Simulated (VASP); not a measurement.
An input for the unnamed code (written as the equivalent of a VASP run, and not itself run):

Unnamed-code input:
```yaml
crystal:
  lattice:
    - [3.6170940, 0.0000000, 0.0000000]
    - [-1.8085470, 3.1324950, 0.0000000]
    - [0.0000000, 0.0000000, 6.0180160]
  atoms:
    - { symbol: Hf, position: [-0.0023440, 0.0008290, 0.0022930] }
    - { symbol: S, position: [0.6740450, 0.3340220, 0.7635980] }
    - { symbol: S, position: [0.3282990, 0.6651490, 0.2341080] }
kpoints:
  mp_grid: { grid: [7, 7, 4] }
hamiltonian:
  xc: pbe
  pseudopotentials: { kind: paw }
scf:
  occupations: { method: gaussian, width: 0.01 }
  max_iter: 100
output: { forces: true, stress: true, eigenvalues: true }
```

### Question
Translate this input to VASP (INCAR, KPOINTS, POSCAR, choice of POTCAR).

### Answer
Several could match; the one computed here: 
File POSCAR:
```
HfS2
1
    3.6170940000     0.0000000000     0.0000000000
   -1.8085470000     3.1324950000     0.0000000000
    0.0000000000     0.0000000000     6.0180160000
Hf S
1 2
Direct
 -0.0023440000   0.0008290000   0.0022930000
  0.6740450000   0.3340220000   0.7635980000
  0.3282990000   0.6651490000   0.2341080000
```

File KPOINTS:
```
Automatic mesh
0
Gamma
7 7 4
0 0 0
```

### INCAR
```
GGA = PE   ! PBE
LREAL = .FALSE.   ! projection in real space or not
LWAVE = .FALSE.
ISIF = 2   ! forces and stress, cell fixed
SIGMA = 0.01
ISMEAR = 0
PREC = Accurate
LMAXMIX = 6   ! l cut-off of mixed one-centre charges
LASPH = .TRUE.   ! aspherical one-centre terms
ALGO = Normal   ! blocked Davidson
NELM = 100   ! most electronic steps
EDIFF = 1E-6   ! SCF stop (eV)
LCHARG = .FALSE.
SYSTEM = HfS2
ENCUT = 300   ! plane-wave cut-off (eV)
```

POTCAR, in this order: Hf_pv S (PBE.64 set). Program: vasp_std.

What does not carry over: each code has its own PAW files, so the cut-off isn't converted (ENCUT is set for VASP's; basis.ecutwfc is left out, and the unnamed code then takes the one that its files recommend); the unnamed code stops its SCF on the density residual and VASP on the energy change (EDIFF).

The structure comes from a computed database's HfS2 entry; how it stands against other phases isn't given here. The cell was not relaxed at this level, atoms are displaced from their ideal sites.
